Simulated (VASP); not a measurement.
# H6C2O in VASP: notebook, part 2 of 3

VASP 6.6.1. Earlier steps stand in the parts before.

### 3 Single point, PBE+D3(BJ)

The input, INCAR:

```
ALGO = Fast
EDIFF = 1E-7
ENCUT = 520
GGA = PE
ISIF = 2
ISMEAR = -1
IVDW = 12
LASPH = True
LCHARG = False
LREAL = Auto
LWAVE = False
NBANDS = 64
NELM = 80
PREC = Accurate
SIGMA = 0.02
```

The input, KPOINTS:

```
k-points
0
Gamma
  1 1 1
```

The input, POSCAR:

```
H6C2O
1.0
    7.2936330000      0.0000000000      0.0000000000
    0.0000000000      7.2936330000      0.0000000000
    0.0000000000      0.0000000000      7.2936330000
C O H
8 4 24
Direct
    0.8802820000      0.8166657000      0.0658273000
    0.9940599000      0.8126369000      0.2390603000
    0.3667529000      0.2764293000      0.8112626000
    0.3950905000      0.1021399000      0.9198511000
    0.4018784000      0.5365539000      0.4941213000
    0.4234475000      0.6994320000      0.3677220000
    0.9822361000      0.4634274000      0.6937141000
    0.8981678000      0.3619878000      0.8537572000
    0.9708202000      0.6356430000      0.3190819000
    0.4071736000      0.1530846000      1.1083425000
    0.2990906000      0.8371826000      0.4296133000
    0.9979540000      0.4140951000      1.0137508000
    1.0435259000      0.6318171000      0.4305925000
    1.1389525000      0.8384916000      0.2066003000
    0.9485752000      0.9208865000      0.3335546000
    0.8923520000      0.9496156000     -0.0023589000
    0.9264393000      0.7098112000     -0.0282875000
    0.7362877000      0.7921084000      0.0985162000
    0.4254075000      0.0418191000      1.1792149000
    0.2801230000      0.0074210000      0.8968990000
    0.5209849000      0.0327050000      0.8746250000
    0.3563542000      0.2464298000      0.6647613000
    0.2410589000      0.3445573000      0.8555972000
    0.4816351000      0.3698114000      0.8333497000
    0.3120293000      0.9424677000      0.3490962000
    0.5655468000      0.7495331000      0.3714170000
    0.3930312000      0.6592749000      0.2256718000
    0.4941399000      0.4255541000      0.4536540000
    0.4332682000      0.5764604000      0.6349336000
    0.2609572000      0.4863092000      0.4893612000
    0.9448146000      0.3494946000      1.1173769000
    0.7523859000      0.3978348000      0.8671219000
    0.9065581000      0.2132198000      0.8310925000
    0.9113499000      0.4291228000      0.5661638000
    0.9727185000      0.6111430000      0.7159734000
    1.1267079000      0.4267471000      0.6799867000
```

Potentials or basis: VASP PAW PBE potentials, release 64 (C, O, H).

On the command line:

```sh
$ cat potpaw_PBE.64/C/POTCAR potpaw_PBE.64/O/POTCAR potpaw_PBE.64/H/POTCAR > POTCAR
$ mpirun -np 1 vasp_gam > vasp.out
```

OUTCAR:

```text
EDIFF = 1E-7
   ENCUT = 520
   GGA = PE
   ISIF = 2
   ISMEAR = -1
   IVDW = 12
   LASPH = True
   LREAL = Auto
   NELM = 80
   PREC = Accurate
 IVDW          = 12

 ion  position               nearest neighbor table
   1  0.880  0.817  0.066-  17 1.09  18 1.09  16 1.09   2 1.51
   2  0.994  0.813  0.239-  14 1.10  15 1.10   9 1.43   1 1.51
   3  0.367  0.276  0.811-  23 1.09  24 1.09  22 1.09   4 1.51
   4  0.395  0.102  0.920-  20 1.10  21 1.10  10 1.43   3 1.51
   5  0.402  0.537  0.494-  29 1.09  30 1.09  28 1.09   6 1.51
   6  0.423  0.699  0.368-  26 1.10  27 1.10  11 1.43   5 1.51
   7  0.982  0.463  0.694-  35 1.09  36 1.09  34 1.09   8 1.51
   8  0.898  0.362  0.854-  32 1.10  33 1.10  12 1.43   7 1.51
   9  0.971  0.636  0.319-  13 0.97   2 1.43
  10  0.407  0.153  0.108-  19 0.97   4 1.43
  11  0.299  0.837  0.430-  25 0.97   6 1.43
  12  0.998  0.414  0.014-  31 0.97   8 1.43
  13  0.044  0.632  0.431-   9 0.97
  14  0.139  0.838  0.207-   2 1.10
  15  0.949  0.921  0.334-   2 1.10
  16  0.892  0.950  0.998-   1 1.09
  17  0.926  0.710  0.972-   1 1.09
[... 17 lines left out ...]
  35  0.973  0.611  0.716-   7 1.09
  36  0.127  0.427  0.680-   7 1.09

  LATTYP: Found a simple cubic cell.
 ALAT       =     7.2936330000

  Lattice vectors:

 A1 = (   7.2936330000,   0.0000000000,   0.0000000000)
 A2 = (   0.0000000000,   7.2936330000,   0.0000000000)
 A3 = (   0.0000000000,   0.0000000000,   7.2936330000)

Analysis of symmetry for initial positions (statically):
=====================================================================
 Subroutine PRICEL returns:
 Original cell was already a primitive cell.

 Routine SETGRP: Setting up the symmetry group for a
 simple cubic supercell.

 Subroutine GETGRP returns: Found  1 space group operations
 (whereof  1 operations were pure point group operations)
 out of a pool of 48 trial point group operations.

The static configuration has the point symmetry C_1 .

Analysis of symmetry for dynamics (positions and initial velocities):
[... 180 lines left out ...]
   GGA     = PE    functional components
   LHFCALC =     F    Hartree Fock is set to
   AEXX    =    0.0000 exact exchange contribution
   IVDW    =    12    specifies the selected vdW correction
   LEPSILON=     F    determine dielectric tensor
   LRPA    =     F    only Hartree local field effects (RPA)
 non-spin polarized calculation
 RMM-DIIS sequential band-by-band and
  energy-cutoff  :      520.00
  volume of cell :      388.00
 maximum number of plane-waves:      5198
 NGX is ok and might be reduce to    54
   NGX = 27   NGY = 27   NGZ = 27

 number of electron      80.0000012 magnetization

 Free energy of the ion-electron system (eV)
  ---------------------------------------------------
  ext. energy  EPLUGINS =         0.00000000
  ---------------------------------------------------
  free energy    TOTEN  =      -186.44178179 eV

  energy without entropy =     -186.44178179  energy(sigma->0) =     -186.44178179

 E-fermi :  -2.1268     XC(G=0):  -6.3811

 val. band max:       -2.7014476652   @ k =   0.0000   0.0000   0.0000
 cond. band min:       1.5908462173   @ k =   0.0000   0.0000   0.0000
 fundamental gap:      4.2922938826
 Fermi energy:        -2.1268311981

 k-point     1 :       0.0000    0.0000    0.0000
  band No.  band energies     occupation
      1     -22.9072      2.00000
      2     -22.6244      2.00000
      3     -22.2792      2.00000
      4     -22.0669      2.00000
      5     -15.7957      2.00000
      6     -15.4996      2.00000
[... 44 lines left out ...]
     51       5.3355      0.00000
     52       5.4240      0.00000
 [bands above 52 left out]

------------------------ aborting loop because EDIFF is reached ----------------------------------------

 Edisp (eV)   -1.35291

 E8    (eV) :    -0.3011

  FORCE on cell =-STRESS in cart. coord.  units (eV):
  Direction    XX          YY          ZZ          XY          YZ          ZX
  --------------------------------------------------------------------------------------
  -------------------------------------------------------------------------------------
  Total       5.86540     3.33482     6.51635    -1.28830    -0.98150     1.64994
  in kB      24.22012    13.77053    26.90812    -5.31981    -4.05294     6.81314
  external pressure =       21.63 kB  Pullay stress =        0.00 kB

 VOLUME and BASIS-vectors are now :
 -----------------------------------------------------------------------------
  energy-cutoff  :      520.00
  volume of cell :      388.00
      direct lattice vectors                 reciprocal lattice vectors
     7.293633000  0.000000000  0.000000000     0.137105884  0.000000000  0.000000000
     0.000000000  7.293633000  0.000000000     0.000000000  0.137105884  0.000000000
     0.000000000  0.000000000  7.293633000     0.000000000  0.000000000  0.137105884

 POSITION                                       TOTAL-FORCE (eV/Angst)
 -----------------------------------------------------------------------------------
      6.42045      5.95646      0.48012        -0.029622      0.134957     -0.076965
      7.25031      5.92708      1.74362        -0.440676     -0.169430     -0.812029
      2.67496      2.01617      5.91705         0.159963     -0.397564      0.314677
      2.88165      0.74497      6.70906        -0.085638      0.087262     -0.490083
      2.93115      3.91343      3.60394         0.308171      0.363429     -0.425792
      3.08847      5.10140      2.68203         0.431047     -0.433293      0.131498
[... 28 lines left out ...]
      7.09465      4.45745      5.22205        -0.025456      0.241015     -0.023071
      0.92416      3.11254      4.95957        -0.394299      0.100690     -0.028424
 -----------------------------------------------------------------------------------
    total drift:                               -0.026386     -0.024892      0.006433

  FREE ENERGIE OF THE ION-ELECTRON SYSTEM (eV)
  ---------------------------------------------------
  free  energy   TOTEN  =      -187.7946900642 eV

  energy  without entropy=     -187.7946900642  energy(sigma->0) =     -187.79469006
```

stdout:

```text
POSCAR found type information on POSCAR C O H
 POSCAR found :  3 types and      36 ions
 scaLAPACK will be used
 LDA part: xc-table for (Slater+PW92), standard interpolation
 POSCAR, INCAR and KPOINTS ok, starting setup
 FFT: planning ... GRIDC
 FFT: planning ... GRID_SOFT
 FFT: planning ... GRID
 WAVECAR not read
 entering main loop
```

Run time: 90 s. Hardware: 1 thread of Intel Xeon Platinum 8259CL at 2.50GHz (Skylake/Cascade Lake), shared host; peak memory 0.38 GiB.

What came out:

```
Free energy                : -187.7947 eV
Pressure                   : 2.2 GPa
Largest force              : 1.011 eV/Å
Band gap on the k mesh     : 4.29 eV, direct
Dispersion energy per atom : -0.038 eV
```

Forces in eV/Å, atoms in the order of the input:
```
C   -0.030  0.135 -0.077
C   -0.441 -0.169 -0.812
C    0.160 -0.398  0.315
C   -0.086  0.087 -0.490
C    0.308  0.363 -0.426
C    0.431 -0.433  0.131
C   -0.363 -0.314 -0.023
C    0.062  0.222 -0.157
O   -0.063  0.139  0.258
O    0.046  0.017  0.600
O    0.537  0.355  0.779
O   -0.092 -0.457 -0.154
H    0.043  0.215  0.013
H   -0.396 -0.093 -0.324
H   -0.001  0.167  0.201
H   -0.023  0.226 -0.054
H   -0.023  0.035  0.075
H   -0.280 -0.032 -0.063
H    0.332 -0.004 -0.173
H   -0.148 -0.132  0.009
H    0.170 -0.131  0.020
H    0.071 -0.136 -0.014
H    0.312 -0.096  0.340
H    0.118  0.039  0.007
H   -0.257  0.135  0.300
H    0.145  0.039  0.036
H   -0.112 -0.059 -0.231
H    0.056 -0.040 -0.071
H    0.030  0.086  0.097
H    0.097 -0.099 -0.176
H    0.128  0.260  0.150
H   -0.171  0.025  0.064
H    0.004 -0.276 -0.054
H   -0.146 -0.017 -0.045
H   -0.025  0.241 -0.023
H   -0.394  0.101 -0.028
```

Stress tensor (GPa, compression positive):
```
 2.42 -0.53  0.68
-0.53  1.38 -0.41
 0.68 -0.41  2.69
```

### 4 Single point, PBE+D3(BJ)

The input, INCAR:

```
  PREC = Accurate
  ENCUT = 520
  EDIFF = 1E-6
  ISMEAR = -1
  SIGMA = 0.02
  LREAL = Auto
  LASPH = True
  NELM = 80
  ALGO = Fast
  ISIF = 2
  LWAVE = False
  LCHARG = False
  GGA = PE
  IVDW = 12
  NBANDS = 64
```

The input, KPOINTS:

```
regular mesh
0
Gamma
  1 1 1
```

The input, POSCAR:

```
H6C2O
1.0
    7.2936330000      0.0000000000      0.0000000000
    0.0000000000      7.2936330000      0.0000000000
    0.0000000000      0.0000000000      7.2936330000
C O H
8 4 24
Direct
    0.8592562856      0.8855531941      0.0413511346
    0.9304965029      0.9158810157      0.2437605512
    0.3806881975      0.2305435439      0.8859508012
    0.3632894608      0.0333852828      0.9523374702
    0.4403703888      0.4560141702      0.4342417558
    0.4930327588      0.6381867582      0.3432034488
    0.9113428109      0.3833617622      0.7054920367
    0.9120146297      0.3900113976      0.9169230204
    0.9896028495      0.7433469713      0.3128070743
    0.4371484005      0.0361959534      1.1369505430
    0.3492498183      0.7732908963      0.3693221197
    1.0523699232      0.5061126602      0.9838169812
    1.1256118864      0.7392886371      0.3415993100
    1.0328186241      1.0262238311      0.2408264852
    0.8090618215      0.9662262963      0.3244473639
    0.8451618007      1.0082766709     -0.0382114099
    0.9646084468      0.8064430991     -0.0311641674
    0.7437857101      0.7933906189      0.0271469650
    0.5637656844      0.0201545649      1.1332486842
    0.2217824780      0.0107353907      0.9678441457
    0.4351192334     -0.0675246479      0.8771211823
    0.3654968656      0.2338889275      0.7344899311
    0.2960527353      0.3294105969      0.9601250844
    0.5279124957      0.2736359233      0.8999904437
    0.3790977692      0.8935738883      0.3140136061
    0.6267932593      0.7034080272      0.3976619059
    0.5194530627      0.6161949744      0.1889044870
    0.5321079358      0.3439575312      0.4020081625
    0.4493096924      0.4702868927      0.5821927152
    0.3044710366      0.4081779272      0.3879685199
    1.0311870641      0.5581854749      1.1079252274
    0.7805712188      0.4285518616      0.9752615740
    0.9335265429      0.2490391277      0.9703806046
    0.8305874452      0.2836035210      0.6323049158
    0.8814674388      0.5197409850      0.6474276948
    1.0524658973      0.3477142324      0.6593284855
```

On the command line:

```sh
$ cat potpaw_PBE.64/C/POTCAR potpaw_PBE.64/O/POTCAR potpaw_PBE.64/H/POTCAR > POTCAR
$ mpirun -np 1 vasp_gam > vasp.out
```

Wall time 95 s (1 thread of Intel Xeon Platinum 8259CL at 2.50GHz (Skylake/Cascade Lake), shared host); peak memory 0.39 GiB.

It converged, with:

* Free energy: -188.6871 eV
* Pressure: -0.2 GPa
* Largest force: 3.073 eV/Å
* Band gap on the k mesh: 4.88 eV, direct
* Dispersion energy per atom: -0.037 eV

Forces on the atoms (eV/Å):
```
C    1.468 -0.619  0.716
C   -1.623 -0.338 -1.384
C    1.884 -0.310 -1.361
C    0.764  2.601  1.446
C   -0.002  0.729 -0.227
C    1.143  0.671 -1.072
C    1.535  0.976  0.184
C   -0.207 -1.084  0.006
O    0.284 -0.283  0.290
O   -2.256 -0.083  0.896
O   -0.346 -0.768  0.697
O    0.591  0.515 -0.043
H   -0.258  0.512 -0.115
H    0.327 -0.148  0.236
H    0.635 -0.156  0.124
H   -0.442  0.844 -0.246
H    0.324  0.083 -0.078
H   -0.756  0.018  0.383
H    2.363 -0.203 -0.336
H   -1.475 -0.998  0.079
H    0.389 -0.916 -1.091
H   -0.585  0.245  0.357
H   -0.241 -0.110 -0.184
H   -0.552 -0.129  0.182
H    0.251 -0.366 -0.526
H   -0.994 -0.944 -0.264
H   -0.369  0.145  1.128
H    0.581 -0.122 -0.430
H   -0.424  0.107  0.399
H    0.017  0.284  0.222
H   -0.455 -0.289 -0.465
H   -0.630  0.385 -0.064
H    0.140  0.079 -0.112
H   -0.892 -0.536  0.372
H   -0.005 -0.099  0.047
H   -0.184  0.307  0.237
```

Stress tensor (GPa, compression positive):
```
 1.37  0.04 -1.05
 0.04 -0.50 -1.44
-1.05 -1.44 -1.52
```

Levels at points of the mesh, in eV from the valence-band top:
| k point | band 37 | band 38 | band 39 | band 40 | band 41 | band 42 | band 43 | band 44 |
| --- | --- | --- | --- | --- | --- | --- | --- | --- |
| (0.00, 0.00, 0.00) | -0.74 | -0.41 | -0.21 | 0.00 | 4.88 | 6.03 | 6.35 | 6.40 |

Expect the measured gap to be larger: semilocal functionals such as PBE lack the derivative discontinuity.

(Continued in part 3 of 3.)
